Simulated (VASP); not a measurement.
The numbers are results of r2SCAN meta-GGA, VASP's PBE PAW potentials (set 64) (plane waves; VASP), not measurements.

VASP input:

KPOINTS_OPT:
```
k-points along high-symmetry lines
10
Line-mode
Reciprocal
  0.000000   0.000000   0.000000 ! GAMMA
  0.500000   0.000000   0.500000 ! X

  0.500000   0.000000   0.500000 ! X
  0.625000   0.250000   0.625000 ! U

  0.375000   0.375000   0.750000 ! K
  0.000000   0.000000   0.000000 ! GAMMA

  0.000000   0.000000   0.000000 ! GAMMA
  0.500000   0.500000   0.500000 ! L

  0.500000   0.500000   0.500000 ! L
  0.500000   0.250000   0.750000 ! W

  0.500000   0.250000   0.750000 ! W
  0.500000   0.000000   0.500000 ! X
```

INCAR:
```
# general
SYSTEM  = Mg2Si
PREC    = Accurate
ENCUT   = 400
LREAL   = .FALSE.
LASPH   = .TRUE.

# electronic loop
EDIFF   = 1E-7
NELM    = 100
ALGO    = Normal
LMIXTAU = .TRUE.

# smearing
ISMEAR  = -5

# functional
METAGGA = R2SCAN

# ions
ISIF    = 2

# output
LWAVE   = .FALSE.
LCHARG  = .FALSE.
LORBIT  = 11
NEDOS   = 601

# other
LEFG    = .TRUE.
```

File KPOINTS:
```
Automatic
0
gamma
7 7 7
0 0 0
```

### POSCAR
```
Mg2Si
3.1641760
  0.0000000000   1.0000000161   1.0000000161
  1.0000000161   0.0000000000   1.0000000161
  1.0000000161   1.0000000161   0.0000000000
Mg Si
2 1
Cart
  0.5000000081   0.5000000081   0.5000000081
  1.5000000242   1.5000000242   1.5000000242
  2.0000000323   2.0000000323   2.0000000323
```

POTCAR, in this order: Mg Si (PBE.64 set). Program: vasp_std.

What VASP printed:

OSZICAR:
```
       N       E                     dE             d eps       ncg     rms          rms(c)
DAV:   1    -0.633490539920E+01   -0.63349E+01   -0.23801E+03   320   0.599E+02
DAV:   2    -0.184833229453E+02   -0.12148E+02   -0.11964E+02   448   0.608E+01
DAV:   3    -0.187375171217E+02   -0.25419E+00   -0.25419E+00   400   0.996E+00
DAV:   4    -0.187391098887E+02   -0.15928E-02   -0.15928E-02   544   0.853E-01
DAV:   5    -0.187391106428E+02   -0.75416E-06   -0.75278E-06   384   0.206E-02    0.420E+00
DAV:   6    -0.177405573973E+02    0.99855E+00   -0.10908E+00   384   0.554E+00    0.290E+00
DAV:   7    -0.176487755192E+02    0.91782E-01   -0.64734E-01   432   0.359E+00    0.130E+00
DAV:   8    -0.176497565919E+02   -0.98107E-03   -0.23970E-01   344   0.289E+00    0.616E-01
DAV:   9    -0.176774546704E+02   -0.27698E-01   -0.50496E-02   336   0.147E+00    0.157E-01
DAV:  10    -0.176789024090E+02   -0.14477E-02   -0.40574E-03   344   0.529E-01    0.598E-02
DAV:  11    -0.176781637818E+02    0.73863E-03   -0.21127E-04   456   0.153E-01    0.452E-02
DAV:  12    -0.176793559150E+02   -0.11921E-02   -0.71297E-04   336   0.237E-01    0.125E-02
DAV:  13    -0.176793999977E+02   -0.44083E-04   -0.13654E-04   368   0.831E-02    0.851E-03
DAV:  14    -0.176793946313E+02    0.53665E-05   -0.69841E-06   424   0.297E-02    0.554E-03
DAV:  15    -0.176794022039E+02   -0.75726E-05   -0.52239E-06   352   0.271E-02    0.284E-03
DAV:  16    -0.176794023365E+02   -0.13267E-06   -0.69214E-07   336   0.967E-03    0.167E-03
DAV:  17    -0.176794041839E+02   -0.18474E-05   -0.10320E-06   352   0.105E-02    0.374E-04
DAV:  18    -0.176794033812E+02    0.80271E-06   -0.25256E-07   312   0.419E-03    0.327E-04
DAV:  19    -0.176794035754E+02   -0.19420E-06   -0.16825E-08   208   0.117E-03    0.174E-04
DAV:  20    -0.176794034816E+02    0.93834E-07   -0.26776E-09   176   0.480E-04
   1 F= -.17679403E+02 E0= -.17679403E+02  d E =0.000000E+00
       N       E                     dE             ncg
       N       E                     dE             ncg
       N       E                     dE             ncg
```

**OUTCAR**
```
------------------------ aborting loop because EDIFF is reached ----------------------------------------
  FORCE on cell =-STRESS in cart. coord.  units (eV):
  Direction    XX          YY          ZZ          XY          YZ          ZX
  --------------------------------------------------------------------------------------
  Total       -0.0051176     -0.0051176     -0.0051176      0.0000000      0.0000000      0.0000000
  in kB       -0.1294097     -0.1294097     -0.1294097      0.0000000      0.0000000      0.0000000
  external PRESSURE =      -0.1294097 kB  Pullay stress =       0.0000000 kB
  volume of cell :       63.36
      direct lattice vectors                 reciprocal lattice vectors
     0.000000000  3.164176051  3.164176051    -0.158019020  0.158019020  0.158019020
     3.164176051  0.000000000  3.164176051     0.158019020 -0.158019020  0.158019020
     3.164176051  3.164176051  0.000000000     0.158019020  0.158019020 -0.158019020
 POSITION                                       TOTAL-FORCE (eV/Angst)
 -----------------------------------------------------------------------------------
      1.58209      1.58209      1.58209        -0.000000     -0.000000     -0.000000
      4.74626      4.74626      4.74626         0.000000      0.000000      0.000000
      0.00000      0.00000      0.00000        -0.000000      0.000000     -0.000000
 -----------------------------------------------------------------------------------
    total drift:                                0.000000     -0.000000     -0.000000
  FREE ENERGIE OF THE ION-ELECTRON SYSTEM (eV)
  ---------------------------------------------------
  free  energy   TOTEN  =       -17.6794034816 eV

  energy  without entropy=      -17.6794034816  energy(sigma->0) =      -17.67940348

 total charge

# of ion       s       p       d       tot
------------------------------------------
    1        0.169   0.143   0.024   0.335
    2        0.169   0.143   0.024   0.335
    3        0.745   0.996   0.000   1.741
--------------------------------------------------
tot          1.082   1.282   0.047   2.412

 Electric field gradients after diagonalization (V/A^2)
 (convention: |V_zz| > |V_xx| > |V_yy|)
----------------------------------------------------------------------
 ion       V_xx      V_yy      V_zz     asymmetry (V_yy - V_xx)/ V_zz
----------------------------------------------------------------------
   1      -0.000    -0.000     0.000       0.000
   2      -0.000    -0.000     0.000       0.000
   3      -0.000    -0.000     0.000       0.000
```
(Selected blocks of OUTCAR.)

File OUTCAR:
```
 val. band max:        3.5894895754   @ k =   0.0000   0.0000   0.0000

 cond. band min:       4.1675712521   @ k =   0.4286   0.4286   0.0000


 Fermi energy:         3.6212722209

 k-point     1 :       0.0000    0.0000    0.0000
  band No.  band energies     occupation
      1      -5.9742      2.00000
      2       3.5895      2.00000
      3       3.5895      2.00000
      4       3.5895      2.00000
      5       6.1139      0.00000
      6       6.4371      0.00000
      7       6.4371      0.00000
      8       6.4371      0.00000

 k-point     2 :       0.1429    0.0000    0.0000
  band No.  band energies     occupation
      1      -5.7810      2.00000
      2       2.2064      2.00000
      3       3.3875      2.00000
      4       3.3875      2.00000
      5       6.0561      0.00000
      6       6.7886      0.00000
      7       6.7886      0.00000
      8       7.6302      0.00000

 k-point     3 :       0.2857    0.0000    0.0000
  band No.  band energies     occupation
      1      -5.2436      2.00000
      2       0.2822      2.00000
      3       3.0623      2.00000
      4       3.0623      2.00000
      5       5.6333      0.00000
      6       6.8298      0.00000
      7       6.8298      0.00000
      8       9.3198      0.00000

 k-point     4 :       0.4286    0.0000    0.0000
  band No.  band energies     occupation
      1      -4.5989      2.00000
      2      -1.1124      2.00000
      3       2.8711      2.00000
      4       2.8711      2.00000
      5       5.3801      0.00000
      6       6.4728      0.00000
      7       6.4728      0.00000
      8       9.2906      0.00000

 k-point     5 :       0.1429    0.1429    0.0000
  band No.  band energies     occupation
      1      -5.7162      2.00000
      2       2.4400      2.00000
      3       2.9483      2.00000
      4       2.9483      2.00000
      5       5.8577      0.00000
      6       6.9311      0.00000
      7       7.4465      0.00000
...
```

The compound is Mg2Si in the antifluorite structure. It was relaxed first.
